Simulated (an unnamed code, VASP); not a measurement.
# MoSeS: VASP beside the unnamed code, part 2 of 2

One calculation is typed for both programs; each brings its own data sets. How far apart do they land? The cell is taken from a series of runs on this material, whose earlier steps may have relaxed, scaled, displaced or heated it; both programs get it as it stands.

VASP 6.6.1 and the unnamed code.

So far: Set-up; VASP: zone-centre phonons, PBEsol.

### Step 3. The unnamed code: zone-centre phonons, PBEsol

Level of this step: the unnamed code beside VASP: Kohn-Sham DFT, plane waves, PBEsol (unnamed code).

The unnamed code runs on its PAW soft_1 files.

The same cell, functional and mesh now go to the unnamed code, which takes its cutoff from its data sets.

input.yaml

```yaml
crystal:
  lattice:
    - [3.3312325157, 0.0, 0.0]
    - [-1.6656162578, 2.773973062, 0.0]
    - [0.0, 0.0, 30.4]
  atoms:
    - { symbol: Mo, position: [0.3316066283, 0.6632132566, 0.3297328907] }
    - { symbol: S, position: [0.6676021276, 0.3352042552, 0.3791550298] }
    - { symbol: Se, position: [0.6674579108, 0.3349158216, 0.274664711] }
  periodic: [true, true, false]
kpoints:
  mp_grid: { grid: [12, 12, 1] }
hamiltonian:
  xc: pbesol
  pseudopotentials: { kind: paw, paw: { folder: soft_1 }, xc_functional: pbe }
scf:
  occupations: { method: fixed }
output:
  eigenvalues: true
phonons:
  method: dfpt
```

Started as:

```console
> dft run input.yaml --threads 4 --pin off --max-ram 16384MiB --backend cpu --events-out ev --progress --plain --runs-dir out
```

Numbers of over 12 decimals in the logs are rounded to 6 here.

Log:

```text
zone centre: on kpoints.mp_grid the ground state, and the responses unless they are solved on pairs of k-points, stand on 43 of the mesh's 144 k-points, reduced under 2 symmetry operations, with k and −k counted as one. Each operation leaves every solved displacement unchanged or reverses it
Engine: dft, aarch64-unknown-linux-gnu
Pseudopotentials: kind: paw
Pseudopotential: Mo, paw, valence charge 14, recommended cutoff 420 eV (normal), soft_1/Mo.paw
Pseudopotential: S, paw, valence charge 6, recommended cutoff 420 eV (normal), soft_1/S.paw
Pseudopotential: Se, paw, valence charge 16, recommended cutoff 420 eV (normal), soft_1/Se.paw
Functional definition: PBEsol
  exchange = pbesol_x
  correlation = pbesol_c
Crystal: 3 atoms, lattice volume = 280.919 Å³
Basis set: ecut = 420 eV, 5589 PW (Γ), exchange–correlation on 48×48×432 points (8 copies of the dense FFT grid, shifted against one another)
Bands: 22, of which v1, the nominal top of the filled ones, is band 18 counted from 1 (17 counted from 0)
Symmetry: 2 space group operations
k-points: 43 of 144 (time reversal used)
Non-local potential: Mo, projectors of the file, l = 0: 3, l = 1: 2, l = 2: 2, l = 3: 1
Non-local potential: S, projectors of the file, l = 0: 2, l = 1: 2, l = 2: 1
Non-local potential: Se, projectors of the file, l = 0: 2, l = 1: 2, l = 2: 3, l = 3: 1
PAW form: soft (Blöchl's): semilocal exchange-correlation on the pseudo side does not see the compensation charge
PAW frozen core: Mo, regenerated for the run's functional, and the local potential with it (the file was generated under x = pbe(κ = 0.804, μ = 0.219515), c = pbe(β = 0.066725))
PAW frozen core: S, regenerated for the run's functional, and the local potential with it (the file was generated under x = pbe(κ = 0.804, μ = 0.219515), c = pbe(β = 0.066725))
PAW frozen core: Se, regenerated for the run's functional, and the local potential with it (the file was generated under x = pbe(κ = 0.804, μ = 0.219515), c = pbe(β = 0.066725))
PAW one-centre angular grid: Mo, 590 points (default); XC on 64 Gauss nodes
PAW one-centre angular grid: S, 110 points (default); XC on 64 Gauss nodes
PAW one-centre angular grid: Se, 590 points (default); XC on 64 Gauss nodes
Initial density: superposition of atomic densities (neutral atoms: chi_scale 0, normalization atom)
Initial wavefunctions: pseudopotential atomic-orbital guess
Functional: x = pbesol(κ = 0.804, μ = 0.123457), c = pbesol(β = 0.046)
SCF iter   1: F=—  HF=-11210.355033 eV  |F-HF|=—  |Δ(HF+E_count)|=         —  Δρ=3.61e-2  dr2=5.62e0  ethr=3.10e-3  ⟨swp⟩=7.7  Hψ=5643  notcnv=0  defer=75
preconditioner: auto → Resta (q_TF=auto, 1.937 Å⁻¹)  ε∞=2.2  [insulator: Δε(μ)=1.556 eV  Ē_g=8.625 eV  n_scr=18 (ndim 8)  ℏωp=9.4 eV  f_vac=0.764  ε∞_Penn≈2.2  vacuum switching on, ρ_ref=5.4e-3 e/Å³]
SCF iter   2: F=—  HF=-11209.895528 eV  |F-HF|=—  |Δ(HF+E_count)|=   4.60e-1  Δρ=2.76e-2  dr2=6.52e0  ethr=3.10e-3  ⟨swp⟩=5.0  Hψ=3029  notcnv=0  defer=80
SCF iter   3: F=—  HF=-11209.103874 eV  |F-HF|=—  |Δ(HF+E_count)|=   7.92e-1  Δρ=1.05e-2  dr2=3.08e-1  ethr=3.10e-3  ⟨swp⟩=5.4  Hψ=2776  notcnv=0  defer=76
SCF iter   4: F=—  HF=-11209.037205 eV  |F-HF|=—  |Δ(HF+E_count)|=   6.67e-2  Δρ=2.80e-3  dr2=5.08e-2  ethr=8.57e-4  ⟨swp⟩=3.3  Hψ=1922  notcnv=0  defer=84
SCF iter   5: F=—  HF=-11209.041683 eV  |F-HF|=—  |Δ(HF+E_count)|=   4.48e-3  Δρ=1.90e-3  dr2=1.00e-1  ethr=1.41e-4  ⟨swp⟩=4.7  Hψ=1855  notcnv=0  defer=86
SCF iter   6: F=—  HF=-11209.033348 eV  |F-HF|=—  |Δ(HF+E_count)|=   8.34e-3  Δρ=5.31e-4  dr2=4.91e-3  ethr=1.41e-4  ⟨swp⟩=3.0  Hψ=1294  notcnv=0  defer=86
SCF iter   7: F=—  HF=-11209.033233 eV  |F-HF|=—  |Δ(HF+E_count)|=   1.15e-4  Δρ=1.43e-4  dr2=5.53e-5  ethr=1.36e-5  ⟨swp⟩=3.5  Hψ=1810  notcnv=0  defer=86
SCF iter   8: F=—  HF=-11209.033262 eV  |F-HF|=—  |Δ(HF+E_count)|=   2.88e-5  Δρ=7.66e-5  dr2=1.27e-5  ethr=1.54e-7  ⟨swp⟩=3.7  Hψ=2120  notcnv=0  defer=86
SCF iter   9: F=—  HF=-11209.033264 eV  |F-HF|=—  |Δ(HF+E_count)|=   2.55e-6  Δρ=2.21e-5  dr2=8.25e-7  ethr=3.52e-8  ⟨swp⟩=2.9  Hψ=1938  notcnv=0  defer=85
SCF iter  10: F=—  HF=-11209.033256 eV  |F-HF|=—  |Δ(HF+E_count)|=   7.81e-6  Δρ=1.07e-5  dr2=2.30e-7  ethr=2.29e-9  ⟨swp⟩=3.2  Hψ=2086  notcnv=0  defer=84
SCF iter  11: F=—  HF=-11209.033256 eV  |F-HF|=—  |Δ(HF+E_count)|=   7.70e-8  Δρ=2.09e-6  dr2=1.28e-8  ethr=6.40e-10  ⟨swp⟩=3.3  Hψ=2104  notcnv=0  defer=82
SCF iter  12: F=—  HF=-11209.033256 eV  |F-HF|=—  |Δ(HF+E_count)|=   8.37e-9  Δρ=8.13e-7  dr2=4.86e-9  ethr=3.54e-11  ⟨swp⟩=4.5  Hψ=2433  notcnv=0  defer=79
SCF iter  13: F=—  HF=-11209.033256 eV  |F-HF|=—  |Δ(HF+E_count)|=   1.31e-9  Δρ=1.42e-7  dr2=1.03e-10  ethr=1.00e-12  ⟨swp⟩=19.4  Hψ=10649  notcnv=0
SCF iter  14: F=-11209.033256 eV  HF=-11209.033256 eV  |F-HF|=2.60e-10  |Δ(HF+E_count)|=  6.82e-10  Δρ=7.20e-8  dr2=2.48e-11  ethr=1.00e-12  ⟨swp⟩=9.7  Hψ=5570  notcnv=0
SCF 1 converged in 14 iterations: F = -11209.033256 eV  dr2 = 2.48e-11
  greatest PAW one-centre occupation: 1.000 electrons in one spin orbital (limit 2), on the Se atom at site 2 (counted from 0), in its partial waves of l = 2
DFPT response loops at Γ: preconditioner auto → none (the input reference at scf.mixing.eps_inf says where Resta's filter doesn't serve); β = 0.50; Broyden in place of MSR1
SCF converged after 14 iterations
Free energy (F): -11209.033256 eV
Harris-Foulkes:  -11209.033256 eV  (|F-HF|=2.60e-10)
Internal energy: -11209.033256 eV  (E = F + TS)
E sigma→0 (E₀):  -11209.033256 eV
Fermi energy:    -5.612601 eV
--- Per-component energies (eV) ---
  E_band       = -1100.046072
  E_kinetic    = 638.127427
  E_local      = -81565.723177  (includes V_loc(G=0)·N_el)
  E_nonlocal   = -167.930053
  E_hartree    = 40373.440181
  E_xc         = -347.676317
  E_vxc        = -391.944295  (∫ρ·V_xc dr)
  E_paw        = -5832.707468  (= ΣΔE_a)
  E_vpaw       = -359.455495  (= ΣTr[D̂ρ^β])
  E_aug_tail   = -0.000327  (compensation charges beyond the density's cutoff)
  E_ewald      = 35692.156777
  E_core_change = 1.279701  (= ΣΔE_core)
  E_smearing   = -0.000000  (= −TS)
  E_closure    = -0.000000  (closes the sum)
  Σ components = -11209.033256   (vs F -11209.033256, Δ=0.00e0)
--- Band table (eV; the first three rows and the last of 43) ---
  k-point 0: bands = [... 14 lower, -7.5065, -7.1697, -6.9084, -5.6126, -3.0287, -2.8354, -2.7375, -2.4081]
  k-point 1: bands = [... 14 lower, -7.7669, -7.3227, -6.7641, -5.6507, -3.0646, -2.9382, -2.7945, -2.7680]
  k-point 2: bands = [... 14 lower, -8.2568, -7.6003, -6.7451, -5.8577, -3.4701, -3.2331, -3.1185, -2.4304]
  k-point 42: bands = [... 14 lower, -8.7937, -8.6777, -7.3176, -6.1137, -3.8632, -3.3249, -2.6552, -1.3898]
--- Phonons (Γ-DFPT): 9 representative perturbations + reference, on 43 of 144 k-points (Σ response iterations 47) ---
  k mesh reduced under 2 symmetry operations, with k and −k counted as one. Each operation leaves every solved displacement unchanged or reverses it
  ASR residual: 8.297e-5 → 0.000e0 eV/Å²; symmetrization residual: 1.032e-5 eV/Å²
  ASR residual per site (eV/Å²): 2.57e-5 8.30e-5 3.22e-5
  Γ frequencies (cm⁻¹): 0.00 0.00 0.00 202.18 205.23 289.29 341.33 349.78 433.64
  non-analytic LO–TO correction: not included (Born effective charges unavailable; polar crystals: no LO–TO splitting at Γ)
```

The job ended after 1.9 min (4 threads of Arm Neoverse V1, shared host; peak memory 1.3 GiB).

In the SCF lines HF is the Harris–Foulkes energy and dr2 the Hartree energy of the density residual, in eV; the loop may stop once dr2 is under the threshold and the program's other checks hold. Hψ counts applications of the Hamiltonian.

### Step 4. Differences

Known differences besides the potentials themselves: fixed occupations in the unnamed code, narrow Gaussian smearing in VASP; the unnamed code cuts the interaction across the vacuum, VASP repeats the sheet without a dipole correction; the data sets hold 36 valence electrons in the unnamed code (on its PAW soft_1 files) and 26 in VASP; the cutoff is 420 eV in the unnamed code and 500 eV in VASP; the unnamed code makes its cores anew for this functional, VASP keeps those of its PBE data sets. Total energies have different zeros and are not compared.

Compared:

| quantity | unnamed code | VASP | difference |
| --- | --- | --- | --- |
| optical mode 1 (cm⁻¹) | 202.2 | 202.4 | -0.13 % |
| optical mode 2 (cm⁻¹) | 205.2 | 205.6 | -0.20 % |
| optical mode 3 (cm⁻¹) | 289.3 | 290.4 | -0.38 % |
| optical mode 4 (cm⁻¹) | 341.3 | 341.3 | +0.01 % |
| optical mode 5 (cm⁻¹) | 349.8 | 349.7 | +0.03 % |
| optical mode 6 (cm⁻¹) | 433.6 | 433.6 | +0.00 % |

Modes are paired by rising frequency, not by their patterns, so a pair may set unlike modes beside each other; they are those without the splitting of longitudinal modes. Where the cell holds vacuum, a pressure given here is an average over it and none of the material.

### Step 5. Results

```json
{
 "r.m.s. difference of the optical zone-centre modes, each program's sorted by frequency (zone-centre phonons, PBEsol)": "0.49 cm⁻¹"
}
```

The r.m.s. difference of the optical zone-centre modes, each program's sorted by frequency is 0.49 cm⁻¹ (zone-centre phonons, PBEsol). The data sets hold unlike numbers of valence electrons (36 in the unnamed code and 26 in VASP), so part of the differences may come from the potentials. VASP runs on this material, other cells and data sets included, that failed, so that no pair exists: zone-centre phonons, PBEsol (timeout). How closely two codes agree says nothing of how well the functional describes the real material.

[Lines on the potential files, build, host, timing and source positions are cut from VASP's logs without a mark.]

[Logs are printed without paths, hosts, clocks, repeated set-up lines and the standing remarks that a program may print on its own settings, such as how far it seeks lower states.]

[Hosts, paths, dates, database ids (printed as entryN), source tags and the programs' standing remarks are cut or masked in the printed files.]

[VASP runs that did not converge can be left out without a line of their own.]
